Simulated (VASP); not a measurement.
An input for Quantum ESPRESSO's pw.x (written as the equivalent of a VASP run, and not itself run):

```
&CONTROL
  calculation = 'vc-relax'
  pseudo_dir = './pseudo'
  outdir = './out'
  tprnfor = .true.
  tstress = .true.
  nstep = 60
  forc_conv_thr = 0.00078
/
&SYSTEM
  ibrav = 0
  nat = 4
  ntyp = 2
  ecutwfc = 86
  occupations = 'smearing'
  smearing = 'gaussian'
  degauss = 0.003675
  input_dft = 'pbesol'
/
&ELECTRONS
  conv_thr = 7.3e-08
  electron_maxstep = 100
/
&IONS
/
&CELL
/
ATOMIC_SPECIES
  Sn 118.710 Sn.upf
  Se 78.971 Se.upf
CELL_PARAMETERS angstrom
     2.1007458   -5.7805786   -0.0000000
     2.1007458    5.7805786    0.0000000
     0.0000000    0.0000000    4.1907386
ATOMIC_POSITIONS crystal
  Sn   0.1229831  0.8770169  0.2500000
  Sn   0.8770169  0.1229831  0.7500000
  Se   0.3591009  0.6408991  0.2500000
  Se   0.6408991  0.3591009  0.7500000
K_POINTS automatic
  5 5 5 0 0 0
```

Question: Translate this input to VASP (INCAR, KPOINTS, POSCAR, choice of POTCAR).

Answer: Several could match; the one computed here: 
**KPOINTS**
```
K-points
0
gamma
 5 5 5
```

**INCAR**
```
ISMEAR  =  0   ! Gaussian
LWAVE  =  .FALSE.
PREC  =  Accurate
ISIF  =  3   ! ions, shape and volume
EDIFFG  =  -0.02
NELM  =  100
NSW  =  60   ! most ionic steps
IBRION  =  2   ! conjugate gradients
LMAXMIX  =  4
SIGMA  =  0.05   ! width (eV)
SYSTEM  =  SnSe
LASPH  =  .TRUE.   ! aspherical one-centre terms
ENCUT  =  400   ! plane-wave cut-off (eV)
EDIFF  =  1E-6
GGA  =  PS   ! PBEsol
ALGO  =  Normal
LREAL  =  .FALSE.
LCHARG  =  .FALSE.
```

File POSCAR:
```
SnSe
1
    2.1007457819    -5.7805786492    -0.0000000000
    2.1007457819     5.7805786492     0.0000000000
    0.0000000000     0.0000000000     4.1907386020
Sn Se
2 2
Direct
  0.1229830574   0.8770169426   0.2500000000
  0.8770169426   0.1229830574   0.7500000000
  0.3591008698   0.6408991302   0.2500000000
  0.6408991302   0.3591008698   0.7500000000
```

POTCAR, in this order: Sn_d Se (PBE.64 set). Program: vasp_std.

Limits of the translation: the potentials are each code's own (VASP's PAW set, PseudoDojo norm-conserving files in pw.x), so ENCUT and ecutwfc are chosen apart and not converted; conv_thr bounds pw.x's estimated SCF error, while EDIFF bounds the energy change between steps; forc_conv_thr acts on force components and is met together with etot_conv_thr.

The structure comes from a computed database's SnSe entry (Cmcm); how it stands against other phases isn't given here. This run relaxes it. Symmetry was kept, so distortions that lower it aren't found. The start is the result of an earlier pass.
